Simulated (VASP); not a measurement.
VASP runs on WC (wc) share one base input (PBE GGA, plane waves, VASP's PBE PAW potentials (set 64)) and change the settings named in each case.

**POSCAR**
```
WC
2.7686920
  0.5246621871  -0.9177571936   0.0000000000
  0.5246621871   0.9177571936   0.0000000000
  0.0000000000   0.0000000000   1.0000000000
W C
1 1
Cartesian
  0.0000000000   0.0000000000   0.0000000000
  0.5514661289   0.3059196764   0.5000000000
```

### INCAR
```
SYSTEM = WC
PREC = Accurate
ENCUT = 520
EDIFF = 1E-6
NELM = 100
ALGO = Normal
LREAL = .FALSE.
LASPH = .TRUE.
ISMEAR = 1
SIGMA = 0.1
GGA = PE
LMAXMIX = 6
LWAVE = .FALSE.
LCHARG = .FALSE.
ISIF = 2
```

### KPOINTS
```
Automatic mesh
0
Gamma
13 13 12
0 0 0
```

POTCAR, in this order: W_sv C (PBE.64 set). Program: vasp_std.

```
change                                                                              E(σ→0) (eV/atom)  pressure (GPa)  largest force (eV/Å)  −TS (eV)
----------------------------------------------------------------------------------  ----------------  --------------  --------------------  --------
base run                                                                                    -11.1721           15.74                 1.285   -0.0001
LDAU = .TRUE., LDAUJ = 0 0, LDAUL = 2 -1, LDAUTYPE = 2, LDAUU = 1.0 0                       -10.6050           17.96                 1.285    0.0000
LDAU = .TRUE., LDAUJ = 0 0, LDAUL = 2 -1, LDAUTYPE = 2, LDAUU = 2.0 0                       -10.0401           20.24                 1.288    0.0002
LDAU = .TRUE., LDAUJ = 0 0, LDAUL = 2 -1, LDAUTYPE = 2, LDAUU = 3.0 0                        -9.4774           22.56                 1.292    0.0003
LDAU = .TRUE., LDAUJ = 0 0, LDAUL = 2 -1, LDAUTYPE = 2, LDAUU = 4.0 0                        -8.9169             ___                   ___    0.0002
LDAU = .TRUE., LDAUJ = 0 0, LDAUL = 2 -1, LDAUTYPE = 2, LDAUU = 5.0 0                        -8.3587           27.42                 1.302    0.0002
LDAU = .TRUE., LDAUJ = 0 0, LDAUL = 2 -1, LDAUTYPE = 2, LDAUU = 6.0 0                        -7.8031             ___                   ___    0.0000
LDAU = .TRUE., LDAUJ = 0 0, LDAUL = 2 -1, LDAUTYPE = 2, LDAUU = 8.0 0                        -6.7000           35.47                 1.311   -0.0002
LDAU = .TRUE., LDAUJ = 0 0, LDAUL = 2 -1, LDAUTYPE = 2, LDAUU = 5.0 0, LMAXMIX = 2           -8.3587           27.41                 1.302    0.0002
```

Problem. Some entries are withheld; supply them.

Solution. 
- LDAU = .TRUE., LDAUJ = 0 0, LDAUL = 2 -1, LDAUTYPE = 2, LDAUU = 4.0 0, pressure (GPa): 24.93
- LDAU = .TRUE., LDAUJ = 0 0, LDAUL = 2 -1, LDAUTYPE = 2, LDAUU = 4.0 0, largest force (eV/Å): 1.297
- LDAU = .TRUE., LDAUJ = 0 0, LDAUL = 2 -1, LDAUTYPE = 2, LDAUU = 6.0 0, pressure (GPa): 29.98
- LDAU = .TRUE., LDAUJ = 0 0, LDAUL = 2 -1, LDAUTYPE = 2, LDAUU = 6.0 0, largest force (eV/Å): 1.308

Energies of different potentials or functionals have different zeros. Unless said otherwise, spin-orbit coupling is left out, though it shifts the bands of the heavy elements here.

Left out are runs that ran out of time, are held back, or changed the cell or the kind of run, fixed moments of cells without a moment, rows past the twelfth, gaps on odd meshes, pressures of charged cells and columns that move by less than the noise.

The compound is WC in the wc structure. The cell was not relaxed at this level, it is distorted from the ideal structure.
